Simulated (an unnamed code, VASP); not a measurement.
# Cross-check of TiSeS between VASP and the unnamed code

Wanted: the spread between two codes on one cell, functional and k mesh. The cell is taken from a series of runs on this material, whose earlier steps may have relaxed, scaled, displaced or heated it; both programs get it as it stands.

Main program and level: unnamed code; plane waves, with VASP 6.6.1 beside it; PBEsol.

### Step 1. Set-up

The cell holds 3 atoms: 1 Ti, 1 S and 1 Se. Its edges and angles: a = 3.444 Å, b = 3.444 Å, c = 30.000 Å, α = 90.0°, β = 90.0°, γ = 120.0°. Vacuum lies along c.

As a file:

```xyz
3
Lattice="3.4440 0.0000 0.0000 -1.7220 2.9826 0.0000 0.0000 0.0000 30.0000" Properties=species:S:1:pos:R:3
Ti    0.0000    0.0000   10.0606
S     0.0000    1.9884   11.3878
Se    1.7220    0.9942    8.4515
```

### Step 2. VASP: zone-centre phonons, PBEsol

Second derivatives magnify differences that forces hide, and they need a tight electronic threshold.

Lines of VASP's logs that name or quote its potential files are left out.

The input, INCAR:

```
SYSTEM = TiSeS
PREC = Accurate
ENCUT = 500
EDIFF = 1E-08
NELM = 120
ISMEAR = 1
SIGMA = 0.2
LREAL = .FALSE.
ALGO = Normal
GGA = PS
NBANDS = 18
LASPH = .TRUE.
LORBIT = 11
LWAVE = .FALSE.
LCHARG = .FALSE.
ISIF = 2
IBRION = 8
GGA_COMPAT = .FALSE.
NELMDL = -8
KPAR = 2
```

The input, POSCAR:

```
TiSeS
1.0
    3.4440448351      0.0000000000      0.0000000000
   -1.7220224176      2.9826303190      0.0000000000
    0.0000000000      0.0000000000     30.0000000000
Ti S Se
1 1 1
Direct
    0.0000000000      0.0000000000      0.3353545405
    0.3333333333      0.6666666667      0.3795947419
    0.6666666667      0.3333333333      0.2817173842
```

The input, KPOINTS:

```
Automatic mesh
0
Gamma
15 15 1
0 0 0
```

Potentials, in the order of the species: Ti_sv, S and Se (PBE family, release 64).

Command:

```sh
$ mpirun -np 2 vasp_std
```

Numbers of over 12 decimals in the logs are rounded to 6 here.

What it wrote:

```text
[banner, memory and clock lines left out]
running    2 mpi-ranks, on    1 nodes
 distrk:  each k-point on    1 cores,    2 groups
 distr:  one band on    1 cores,    1 groups

 POSCAR found type information on POSCAR TiS Se
 POSCAR found :  3 types and       3 ions
|                                                                             |
|               ----> ADVICE to this user running VASP <----                  |
|                                                                             |
|     You enforced a specific xc type in the INCAR file but a different       |
|     [... a line on the potential file left out ...]
|     I HOPE YOU KNOW WHAT YOU ARE DOING!                                     |
|                                                                             |

 LDA part: xc-table for (Slater+PW92), standard interpolation
 POSCAR, INCAR and KPOINTS ok, starting setup
 FFT: planning ... GRIDC
 FFT: planning ... GRID_SOFT
 FFT: planning ... GRID
 WAVECAR not read
 entering main loop
       N       E                     dE             d eps       ncg     rms          rms(c)
DAV:   1     0.172434108595E+03    0.17243E+03   -0.10420E+04  1188   0.969E+02
DAV:   2     0.256725997736E+01   -0.16987E+03   -0.16569E+03  1314   0.240E+02
DAV:   3    -0.224920950901E+02   -0.25059E+02   -0.24966E+02  1702   0.857E+01
DAV:   4    -0.235372842309E+02   -0.10452E+01   -0.10432E+01  1334   0.174E+01
DAV:   5    -0.236224307546E+02   -0.85147E-01   -0.85129E-01  1536   0.389E+00
DAV:   6    -0.236232123421E+02   -0.78159E-03   -0.78154E-03  1400   0.487E-01
DAV:   7    -0.236232438751E+02   -0.31533E-04   -0.31533E-04  1502   0.795E-02
DAV:   8    -0.236232441199E+02   -0.24477E-06   -0.24453E-06  1408   0.842E-03    0.138E+01
DAV:   9    -0.214724896879E+02    0.21508E+01   -0.31083E+01  1200   0.454E+01    0.103E+01
DAV:  10    -0.207196442118E+02    0.75285E+00   -0.21187E+01  1312   0.334E+01    0.589E+00
DAV:  11    -0.203064050097E+02    0.41324E+00   -0.42483E+00  1058   0.164E+01    0.229E+00
DAV:  12    -0.202497947383E+02    0.56610E-01   -0.31364E-01  1104   0.450E+00    0.782E-01
DAV:  13    -0.202453572985E+02    0.44374E-02   -0.19596E-02  1246   0.104E+00    0.453E-01
DAV:  14    -0.202445532146E+02    0.80408E-03   -0.44191E-03  1140   0.436E-01    0.291E-01
[...]
DAV:  27    -0.202439069127E+02   -0.19160E-05   -0.75712E-08  1182   0.210E-03    0.838E-04
DAV:  28    -0.202439091736E+02   -0.22609E-05   -0.58558E-08  1078   0.123E-03    0.277E-04
DAV:  29    -0.202439102075E+02   -0.10339E-05   -0.20217E-08  1068   0.561E-04    0.297E-04
DAV:  30    -0.202439105523E+02   -0.34474E-06   -0.49210E-09   922   0.457E-04    0.106E-04
DAV:  31    -0.202439106459E+02   -0.93672E-07   -0.45660E-10   788   0.153E-04    0.117E-04
DAV:  32    -0.202439106700E+02   -0.24053E-07    0.12749E-10   666   0.102E-04    0.551E-05
DAV:  33    -0.202439106847E+02   -0.14672E-07    0.24479E-10   646   0.676E-05    0.164E-05
DAV:  34    -0.202439106900E+02   -0.53569E-08    0.46303E-10   632   0.463E-05
   1 F= -.20243911E+02 E0= -.20244391E+02  d E =0.144018E-02
 Linear response reoptimize wavefunctions to high precision
DAV:   1    -0.202439106911E+02   -0.10778E-08    0.48744E-10   740   0.161E-05
DAV:   2    -0.202439106911E+02    0.23647E-10    0.49785E-10   644   0.618E-06
 Linear response DOF=           6
 Linear response progress:
  Degree of freedom:   1/  6
       N       E                     dE             d eps       ncg     rms          rms(c)
RMM:   1    -0.713534687840E+00   -0.71353E+00    0.12860E+01  4070   0.134E+02
RMM:   2    -0.685661697009E+00    0.27873E-01   -0.33207E-01  7151   0.470E+00    0.239E-01
RMM:   3    -0.682900110893E+00    0.27616E-02   -0.24194E-02  8199   0.104E+00    0.123E-01
[...]
RMM:   4    -0.790162192770E+00   -0.79758E-03   -0.18349E-02  1969   0.571E-01    0.135E-01
RMM:   5    -0.790200162148E+00   -0.37969E-04   -0.19583E-03  2024   0.282E-01    0.468E-02
RMM:   6    -0.790813690219E+00   -0.61353E-03   -0.71507E-04  2367   0.125E-01    0.219E-02
RMM:   7    -0.791249606481E+00   -0.43592E-03   -0.12361E-04  2149   0.539E-02    0.533E-03
RMM:   8    -0.791310307349E+00   -0.60701E-04   -0.50494E-05  2445   0.280E-02    0.211E-03
RMM:   9    -0.791340045738E+00   -0.29738E-04   -0.12354E-05  2440   0.130E-02    0.811E-04
RMM:  10    -0.791352297214E+00   -0.12251E-04   -0.23576E-06  2508   0.726E-03    0.513E-04
RMM:  11    -0.791367727977E+00   -0.15431E-04   -0.14791E-06  2332   0.404E-03    0.231E-04
RMM:  12    -0.791374320480E+00   -0.65925E-05   -0.20434E-07  2208   0.286E-03    0.274E-04
RMM:  13    -0.791368356612E+00    0.59639E-05   -0.54654E-07  2430   0.175E-03    0.114E-04
RMM:  14    -0.791370228387E+00   -0.18718E-05   -0.30049E-07  2274   0.122E-03    0.973E-05
RMM:  15    -0.791366876736E+00    0.33517E-05   -0.16665E-06  2258   0.950E-04    0.564E-05
RMM:  16    -0.791367474601E+00   -0.59786E-06    0.29016E-06  2367   0.682E-04    0.467E-05
RMM:  17    -0.791368795141E+00   -0.13205E-05   -0.33511E-06  2382   0.503E-04    0.223E-05
RMM:  18    -0.791368651181E+00    0.14396E-06   -0.12749E-07  2492   0.367E-04    0.139E-05
RMM:  19    -0.791368569575E+00    0.81605E-07   -0.74925E-07  2482   0.280E-04    0.760E-06
[...]
RMM:  12    -0.100455693260E+00    0.34829E-06    0.28583E-07 10877   0.486E-04    0.516E-05
RMM:  13    -0.100455609486E+00    0.83774E-07   -0.18011E-06 10753   0.287E-04    0.197E-05
RMM:  14    -0.100455618701E+00   -0.92144E-08   -0.27429E-07 10970   0.163E-04    0.116E-05
RMM:  15    -0.100455668363E+00   -0.49662E-07   -0.37347E-07 10865   0.100E-04    0.496E-06
RMM:  16    -0.100455684456E+00   -0.16094E-07   -0.25296E-08 11121   0.614E-05    0.130E-06
RMM:  17    -0.100455693289E+00   -0.88321E-08   -0.11592E-07 10759   0.406E-05    0.178E-06
RMM:  18    -0.100455702792E+00   -0.95037E-08    0.24577E-09 10757   0.297E-05    0.222E-06
 first order change of Fermi-energy   0.34064E-03
 force on displaced ion       2 direction 1 :  -4.897   0.001   0.002
 Linear response progress:
  Degree of freedom:   4/  6
       N       E                     dE             d eps       ncg     rms          rms(c)
RMM:   1    -0.164801463491E+00   -0.16480E+00   -0.15272E-01  2399   0.204E+00
RMM:   2    -0.147554110786E+00    0.17247E-01   -0.12068E-02  1973   0.603E-01    0.186E-01
RMM:   3    -0.147882663916E+00   -0.32855E-03   -0.18027E-03  1839   0.318E-01    0.164E-01
RMM:   4    -0.147770760557E+00    0.11190E-03   -0.60864E-04  1857   0.221E-01    0.693E-02
RMM:   5    -0.147906476769E+00   -0.13572E-03   -0.29409E-04  2041   0.999E-02    0.329E-02
RMM:   6    -0.147941204828E+00   -0.34728E-04   -0.10011E-04  2219   0.571E-02    0.162E-02
RMM:   7    -0.147905233366E+00    0.35971E-04   -0.26974E-05  2383   0.286E-02    0.752E-03
RMM:   8    -0.147894314451E+00    0.10919E-04   -0.69942E-06  2319   0.147E-02    0.219E-03
RMM:   9    -0.147903008374E+00   -0.86939E-05   -0.32924E-06  2438   0.703E-03    0.205E-03
RMM:  10    -0.147900250787E+00    0.27576E-05    0.15959E-06  2369   0.383E-03    0.591E-04
RMM:  11    -0.147898399516E+00    0.18513E-05   -0.22849E-06  2402   0.204E-03    0.248E-04
RMM:  12    -0.147897577949E+00    0.82157E-06   -0.51576E-07  2420   0.105E-03    0.171E-04
RMM:  13    -0.147896764826E+00    0.81312E-06   -0.19072E-06  2175   0.847E-04    0.274E-04
RMM:  14    -0.147896529543E+00    0.23528E-06   -0.30681E-08  2302   0.536E-04    0.359E-05
RMM:  15    -0.147896081988E+00    0.44755E-06    0.72146E-09  2385   0.303E-04    0.300E-05
RMM:  16    -0.147896022609E+00    0.59379E-07   -0.11938E-07  2410   0.187E-04    0.317E-05
RMM:  17    -0.147895980062E+00    0.42547E-07    0.15507E-07  2405   0.114E-04    0.279E-05
RMM:  18    -0.147895964275E+00    0.15787E-07   -0.86725E-08  2351   0.851E-05    0.601E-06
RMM:  19    -0.147895968119E+00   -0.38447E-08    0.69133E-09  2388   0.552E-05    0.351E-06
 first order change of Fermi-energy  -0.10560E+01
 force on displaced ion       2 direction 3 :   0.000  -0.000  -9.127
 Linear response progress:
  Degree of freedom:   5/  6
       N       E                     dE             d eps       ncg     rms          rms(c)
RMM:   1    -0.794690264974E-01   -0.79469E-01   -0.20215E-02 10025   0.138E+00
RMM:   2    -0.739983625329E-01    0.54707E-02   -0.50724E-03  7865   0.371E-01    0.721E-02
RMM:   3    -0.743366105135E-01   -0.33825E-03   -0.13690E-03  9322   0.136E-01    0.427E-02
RMM:   4    -0.747390639399E-01   -0.40245E-03   -0.29446E-04  9211   0.775E-02    0.795E-03
RMM:   5    -0.747201043607E-01    0.18960E-04   -0.89218E-05 10035   0.344E-02    0.498E-03
RMM:   6    -0.747209616548E-01   -0.85729E-06   -0.16149E-05  9946   0.153E-02    0.250E-03
RMM:   7    -0.747245067571E-01   -0.35451E-05   -0.20713E-06  9676   0.831E-03    0.218E-03
RMM:   8    -0.747268080594E-01   -0.23013E-05   -0.22249E-06  9611   0.465E-03    0.750E-04
RMM:   9    -0.747285787104E-01   -0.17707E-05    0.12954E-06 10706   0.241E-03    0.236E-04
RMM:  10    -0.747291256766E-01   -0.54697E-06    0.45610E-07 10849   0.111E-03    0.110E-04
RMM:  11    -0.747294807143E-01   -0.35504E-06    0.42348E-07 10954   0.595E-04    0.324E-05
RMM:  12    -0.747294366870E-01    0.44027E-07    0.10268E-07 10954   0.317E-04    0.223E-05
RMM:  13    -0.747294706806E-01   -0.33994E-07    0.57352E-09 10865   0.183E-04    0.698E-06
RMM:  14    -0.747294586392E-01    0.12041E-07   -0.10726E-08 10964   0.103E-04    0.575E-06
RMM:  15    -0.747294723952E-01   -0.13756E-07   -0.16623E-08 10964   0.618E-05    0.344E-06
RMM:  16    -0.747294801216E-01   -0.77264E-08   -0.12579E-10 11100   0.380E-05    0.220E-06
 first order change of Fermi-energy   0.40219E-03
 force on displaced ion       3 direction 1 :  -2.912  -0.000  -0.002
 Linear response progress:
  Degree of freedom:   6/  6
       N       E                     dE             d eps       ncg     rms          rms(c)
RMM:   1    -0.131319509254E+00   -0.13132E+00   -0.32246E-03  2363   0.154E+00
RMM:   2    -0.124683886129E+00    0.66356E-02   -0.49715E-03  1942   0.376E-01    0.114E-01
RMM:   3    -0.124883846671E+00   -0.19996E-03   -0.92907E-04  2040   0.155E-01    0.875E-02
RMM:   4    -0.125036191818E+00   -0.15235E-03   -0.42072E-04  2081   0.141E-01    0.605E-02
RMM:   5    -0.125101055867E+00   -0.64864E-04   -0.13720E-04  2010   0.715E-02    0.154E-02
RMM:   6    -0.125077746809E+00    0.23309E-04   -0.51404E-05  2339   0.371E-02    0.740E-03
RMM:   7    -0.125077047880E+00    0.69893E-06   -0.13195E-05  2466   0.178E-02    0.548E-03
RMM:   8    -0.125074882246E+00    0.21656E-05   -0.55137E-06  2392   0.879E-03    0.254E-03
RMM:   9    -0.125080348379E+00   -0.54661E-05   -0.64924E-06  2382   0.496E-03    0.806E-04
RMM:  10    -0.125080514828E+00   -0.16645E-06    0.41425E-06  2425   0.248E-03    0.326E-04
RMM:  11    -0.125080561738E+00   -0.46909E-07   -0.18114E-06  2460   0.135E-03    0.108E-04
RMM:  12    -0.125080329695E+00    0.23204E-06   -0.48617E-07  2432   0.672E-04    0.113E-04
RMM:  13    -0.125080534013E+00   -0.20432E-06   -0.11732E-06  2320   0.444E-04    0.743E-05
RMM:  14    -0.125080670397E+00   -0.13638E-06    0.44650E-09  2316   0.267E-04    0.501E-05
RMM:  15    -0.125080768129E+00   -0.97732E-07   -0.22643E-07  2418   0.162E-04    0.174E-05
RMM:  16    -0.125080940138E+00   -0.17201E-06   -0.25731E-07  2278   0.115E-04    0.224E-05
RMM:  17    -0.125080962877E+00   -0.22738E-07   -0.95792E-08  2420   0.776E-05    0.159E-05
RMM:  18    -0.125080984555E+00   -0.21679E-07   -0.66665E-08  2386   0.477E-05    0.702E-06
RMM:  19    -0.125080993468E+00   -0.89129E-08   -0.42055E-08  2429   0.340E-05    0.198E-06
 first order change of Fermi-energy  -0.45591E+00
 force on displaced ion       3 direction 3 :   0.000   0.000  -9.239
 Linear response finished
```

Parts of OUTCAR (step 2):

```text
ion  position               nearest neighbor table
   1  0.000  0.000  0.335-   2 2.39   2 2.39   2 2.39   3 2.56   3 2.56   3 2.56
   2  0.333  0.667  0.380-   1 2.39   1 2.39   1 2.39
   3  0.667  0.333  0.282-   1 2.56   1 2.56   1 2.56

  LATTYP: Found a hexagonal cell.
 ALAT       =     3.4440448351
 C/A-ratio  =     8.7106879952

 Subroutine GETGRP returns: Found  6 space group operations
 (whereof  6 operations were pure point group operations)

The static configuration has the point symmetry C_3v.

 Found     27 irreducible k-points:

   k-points           NKPTS =     27   k-points in BZ     NKDIM =     27   number of bands    NBANDS=     18

   dimension x,y,z NGX =    28 NGY =   28 NGZ =  224
   dimension x,y,z NGXF=    56 NGYF=   56 NGZF=  448

   ENCUT  =  500.0 eV  36.75 Ry    6.06 a.u.   6.28  6.28 54.70*2*pi/ulx,y,z

   NELECT =      24.0000    total number of electrons

 k-points in reciprocal lattice and weights: Automatic mesh
   0.00000000  0.00000000  0.00000000       0.004
   0.06666667 -0.00000000  0.00000000       0.027
   0.13333333  0.00000000  0.00000000       0.027
   0.20000000  0.00000000  0.00000000       0.027
   0.26666667  0.00000000  0.00000000       0.027
   0.33333333  0.00000000  0.00000000       0.027
   0.40000000  0.00000000  0.00000000       0.027
   0.46666667 -0.00000000  0.00000000       0.027
   0.06666667  0.06666667  0.00000000       0.027
[...]
0.33333333  0.26666667  0.00000000       0.053
   0.33333333  0.33333333  0.00000000       0.009

 average (electrostatic) potential at core
       1 -84.8100       2 -94.7316       3 -61.0912

  Total       -0.4826033     -0.4826033      0.0468712      0.0000000      0.0000000      0.0000000
  in kB       -2.5090620     -2.5090620      0.2436841      0.0000000      0.0000000      0.0000000
  external PRESSURE =      -1.5914800 kB  Pullay stress =       0.0000000 kB

  energy-cutoff  :      500.00
  volume of cell :      308.17
      direct lattice vectors                 reciprocal lattice vectors
     3.444044835  0.000000000  0.000000000     0.290356267  0.167637269  0.000000000
    -1.722022418  2.982630319  0.000000000     0.000000000  0.335274537  0.000000000
     0.000000000  0.000000000 30.000000000     0.000000000  0.000000000  0.033333333

 POSITION                                       TOTAL-FORCE (eV/Angst)
 -----------------------------------------------------------------------------------
      0.00000      0.00000     10.06064         0.000000      0.000000      0.006336
     -0.00000      1.98842     11.38784        -0.000000      0.000000      0.019285
      1.72202      0.99421      8.45152         0.000000     -0.000000     -0.025621
 -----------------------------------------------------------------------------------
    total drift:                                0.000000     -0.000000      0.000176

 Eigenvectors and eigenvalues of the dynamical matrix
 ----------------------------------------------------

   1 f  =   10.860469 THz    68.238338 2PiTHz  362.266247 cm-1    44.915270 meV
             X         Y         Z           dx          dy          dz
      0.000000  0.000000 10.060636     0.000000   -0.000000    0.744287
     -0.000000  1.988420 11.387842     0.000000   -0.000000   -0.646497
      1.722022  0.994210  8.451522    -0.000000    0.000000   -0.167565

   2 f  =    7.298353 THz    45.856907 2PiTHz  243.446863 cm-1    30.183551 meV
             X         Y         Z           dx          dy          dz
      0.000000  0.000000 10.060636     0.000000   -0.000000   -0.380621
     -0.000000  1.988420 11.387842     0.000000   -0.000000   -0.616775
      1.722022  0.994210  8.451522    -0.000000    0.000000    0.688997

   3 f  =    6.957111 THz    43.712820 2PiTHz  232.064256 cm-1    28.772288 meV
             X         Y         Z           dx          dy          dz
      0.000000  0.000000 10.060636    -0.217036    0.388687    0.000000
     -0.000000  1.988420 11.387842     0.424661   -0.760522    0.000000
      1.722022  0.994210  8.451522    -0.101198    0.181235   -0.000000

   4 f  =    6.957111 THz    43.712820 2PiTHz  232.064256 cm-1    28.772288 meV
             X         Y         Z           dx          dy          dz
      0.000000  0.000000 10.060636    -0.388687   -0.217036   -0.000000
     -0.000000  1.988420 11.387842     0.760522    0.424661   -0.000000
      1.722022  0.994210  8.451522    -0.181235   -0.101198   -0.000000

   5 f  =    3.880898 THz    24.384399 2PiTHz  129.452813 cm-1    16.050096 meV
             X         Y         Z           dx          dy          dz
      0.000000  0.000000 10.060636     0.344769   -0.617447   -0.000000
     -0.000000  1.988420 11.387842     0.097410   -0.174452    0.000000
      1.722022  0.994210  8.451522    -0.330645    0.592152   -0.000000

   6 f  =    3.880898 THz    24.384399 2PiTHz  129.452813 cm-1    16.050096 meV
             X         Y         Z           dx          dy          dz
      0.000000  0.000000 10.060636     0.617447    0.344769   -0.000000
     -0.000000  1.988420 11.387842     0.174452    0.097410   -0.000000
      1.722022  0.994210  8.451522    -0.592152   -0.330645   -0.000000

   7 f/i=    0.002288 THz     0.014373 2PiTHz    0.076304 cm-1     0.009461 meV
             X         Y         Z           dx          dy          dz
      0.000000  0.000000 10.060636     0.000000   -0.000000    0.548784
     -0.000000  1.988420 11.387842     0.000000   -0.000000    0.449033
      1.722022  0.994210  8.451522     0.000000   -0.000000    0.705128

   8 f/i=    0.004215 THz     0.026481 2PiTHz    0.140581 cm-1     0.017430 meV
             X         Y         Z           dx          dy          dz
      0.000000  0.000000 10.060636     0.191768    0.514719   -0.000000
     -0.000000  1.988420 11.387842     0.156658    0.420482   -0.000000
      1.722022  0.994210  8.451522     0.246112    0.660584   -0.000000

   9 f/i=    0.004215 THz     0.026481 2PiTHz    0.140581 cm-1     0.017430 meV
             X         Y         Z           dx          dy          dz
      0.000000  0.000000 10.060636    -0.514719    0.191768    0.000000
     -0.000000  1.988420 11.387842    -0.420482    0.156658    0.000000
      1.722022  0.994210  8.451522    -0.660584    0.246112    0.000000

 ELASTIC MODULI CONTR FROM IONIC RELAXATION (kBar)
 Direction    XX          YY          ZZ          XY          YZ          ZX
 --------------------------------------------------------------------------------
 XX         -86.9530    -60.4912   -134.0622      0.0000     40.5327     -0.0000
 YY         -60.4912    -86.9530   -134.0622      0.0000    -40.5327      0.0000
 ZZ        -134.0622   -134.0622   -251.6508      0.0000      0.0000      0.0000
 XY           0.0000      0.0000      0.0000    -13.2309      0.0000     36.9896
 YZ          40.5327    -40.5327      0.0000      0.0000   -140.2537      0.0000
 ZX          -0.0000      0.0000      0.0000     36.9896      0.0000   -111.8561
 --------------------------------------------------------------------------------
```

This run has no spin polarisation, so a moment on Ti, if there is one, isn't seen.

(Part 1 of 2 ends here.)

[Lines on the potential files, build, host, timing and source positions are cut from VASP's logs without a mark.]

[Logs are printed without paths, hosts, clocks, repeated set-up lines and the standing remarks that a program may print on its own settings, such as how far it seeks lower states.]

[Hosts, paths, dates, database ids (printed as entryN), source tags and the programs' standing remarks are cut or masked in the printed files.]

[VASP runs that did not converge can be left out without a line of their own.]
